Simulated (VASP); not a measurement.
Output of a VASP run:

### OSZICAR
```
       N       E                     dE             d eps       ncg     rms          rms(c)
DAV:   1     0.413307786006E+03    0.41331E+03   -0.25384E+04  1280   0.136E+03
DAV:   2     0.141672865712E+01   -0.41189E+03   -0.40156E+03  1416   0.390E+02
DAV:   3    -0.237735745225E+02   -0.25190E+02   -0.24921E+02  1536   0.100E+02
DAV:   4    -0.240396691898E+02   -0.26609E+00   -0.26596E+00  1320   0.109E+01
DAV:   5    -0.240420492828E+02   -0.23801E-02   -0.23795E-02  1536   0.897E-01    0.258E+01
DAV:   6    -0.193256253739E+02    0.47164E+01   -0.22747E+01  1944   0.514E+01    0.180E+01
DAV:   7    -0.192400441752E+02    0.85581E-01   -0.26940E+00  1280   0.128E+01    0.104E+01
DAV:   8    -0.192247106625E+02    0.15334E-01   -0.99669E-01  1400   0.621E+00    0.197E+00
DAV:   9    -0.191575492900E+02    0.67161E-01   -0.28672E-01  1760   0.414E+00    0.361E-01
DAV:  10    -0.191593876437E+02   -0.18384E-02   -0.26245E-02  1320   0.106E+00    0.177E-01
DAV:  11    -0.191593874834E+02    0.16035E-06   -0.70707E-04  1544   0.182E-01    0.792E-02
DAV:  12    -0.191593723231E+02    0.15160E-04   -0.27876E-04  1384   0.103E-01    0.199E-02
DAV:  13    -0.191593734274E+02   -0.11043E-05   -0.19955E-05  1376   0.293E-02    0.645E-03
DAV:  14    -0.191593736058E+02   -0.17844E-06   -0.12450E-06   928   0.660E-03
   1 F= -.19159374E+02 E0= -.19159374E+02  d E =-.125610E-57
```

OUTCAR:
```
------------------------ aborting loop because EDIFF is reached ----------------------------------------
  FORCE on cell =-STRESS in cart. coord.  units (eV):
  Direction    XX          YY          ZZ          XY          YZ          ZX
  --------------------------------------------------------------------------------------
  Total        0.6258170      0.6258171      2.2954655      0.0000001      0.0000000      0.0000000
  in kB       10.6220389     10.6220398     38.9611075      0.0000017      0.0000000      0.0000000
  external PRESSURE =      20.0683954 kB  Pullay stress =       0.0000000 kB
  volume of cell :       94.40
      direct lattice vectors                 reciprocal lattice vectors
     3.546233000  0.000000000  0.000000000     0.281989367  0.162806584  0.000000000
    -1.773116000  3.071128000  0.000000000     0.000000000  0.325613260  0.000000000
     0.000000000  0.000000000  8.667321000     0.000000000  0.000000000  0.115375905
  FREE ENERGIE OF THE ION-ELECTRON SYSTEM (eV)
  ---------------------------------------------------
  free  energy   TOTEN  =       -19.1593736058 eV

  energy  without entropy=      -19.1593736058  energy(sigma->0) =      -19.15937361
```
(Selected blocks of OUTCAR.)

### POSCAR
```
HgO
1
    3.5462330000     0.0000000000     0.0000000000
   -1.7731160000     3.0711280000     0.0000000000
    0.0000000000     0.0000000000     8.6673210000
Hg O
3 3
Direct
  0.2402700000   0.2402700000   0.5000000000
  0.7597300000   0.0000000000   0.8333330000
  0.0000000000   0.7597300000   0.1666670000
  0.5406100000   0.5406100000   0.0000000000
  0.4593900000   0.0000000000   0.3333330000
  0.0000000000   0.4593900000   0.6666670000
```

Task: Write an INCAR and KPOINTS that could have produced this output.

Result: One answer among several that fit: the input of the run itself, PBEsol GGA, plane waves, VASP's PBE PAW potentials (set 64).

**INCAR**
```
! general
SYSTEM   =  HgO
PREC     =  Accurate
ENCUT    =  400
LREAL    =  .False.
LASPH    =  .True.

! electronic loop
EDIFF    =  1E-6
NELM     =  100
ALGO     =  Normal
LMAXMIX  =  6

! smearing
ISMEAR   =  0
SIGMA    =  0.01

! functional
GGA      =  PS

! ions
ISIF     =  2

! output
LWAVE    =  .False.
LCHARG   =  .False.
```

### KPOINTS
```
K-points
0
G
7 7 3
```

POTCAR, in this order: Hg O (PBE.64 set). Program: vasp_std.

At this cut-off the stress carries a Pulay error, which pulls relaxed volumes low.

The structure comes from a computed database's HgO entry (P3_121); how it stands against other phases isn't given here. The cell was not relaxed at this level, and its volume differs by -5.9 % from the start's.
